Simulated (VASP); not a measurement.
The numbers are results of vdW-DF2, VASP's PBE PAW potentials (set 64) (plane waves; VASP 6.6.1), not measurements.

A VASP calculation is set up with these files.

**POSCAR**
```
HgS
6.1958290
  0.0000000000   0.5000000086   0.5000000086
  0.5000000086   0.0000000000   0.5000000086
  0.5000000086   0.5000000086   0.0000000000
Hg S
1 1
Direct
  0.0000000000   0.0000000000   0.0000000000
  0.2500000000   0.2500000000   0.2500000000
```

File KPOINTS:
```
Automatic mesh
0
Gamma
11 11 11
0 0 0
```

### INCAR
```
SYSTEM = HgS
PREC = Accurate; ENCUT = 520; LREAL = .FALSE.
LASPH = .TRUE.
EDIFF = 1E-7; NELM = 100; ALGO = Normal
LMAXMIX = 6
ISMEAR = -5
GGA = ML; LUSE_VDW = .TRUE.; AGGAC = 0.0
ZAB_VDW = -1.8867
ISIF = 2
LWAVE = .FALSE.; LCHARG = .TRUE.; LORBIT = 11
NEDOS = 601
```

POTCAR, in this order: Hg S (PBE.64 set). Program: vasp_std.

Unless said otherwise, spin-orbit coupling is left out, though it shifts the bands of the heavy elements here.

Q: What does the run give for the energy per atom (σ→0), band gap (on the k-mesh)?

A: 
```json
{
  "energy per atom (σ→0)": "0.010 eV/atom",
  "band gap (on the k-mesh)": "none (metal, semimetal or under 0.01 eV)"
}
```

**OSZICAR**
```
...
DAV:   7     0.185187436759E-01   -0.78157E-02   -0.20282E-01  1476   0.370E+00    0.319E+00
DAV:   8     0.197665403264E-01    0.12478E-02   -0.18712E-02  1596   0.183E+00    0.221E-01
DAV:   9     0.204559386605E-01    0.68940E-03   -0.26737E-03  1843   0.759E-01    0.700E-02
DAV:  10     0.203640782372E-01   -0.91860E-04   -0.32953E-04  1491   0.180E-01    0.633E-02
DAV:  11     0.203532099779E-01   -0.10868E-04   -0.18198E-05  1677   0.577E-02    0.402E-02
DAV:  12     0.203482380291E-01   -0.49719E-05   -0.10037E-05  1501   0.361E-02    0.707E-03
DAV:  13     0.203482706816E-01    0.32652E-07   -0.41532E-07  1726   0.781E-03
   1 F= 0.20348271E-01 E0= 0.20348271E-01  d E =0.000000E+00
```

The compound is HgS in the zinc blende structure, metacinnabar; cinnabar is the stable form. It was relaxed first, which changed the volume by +19 %.
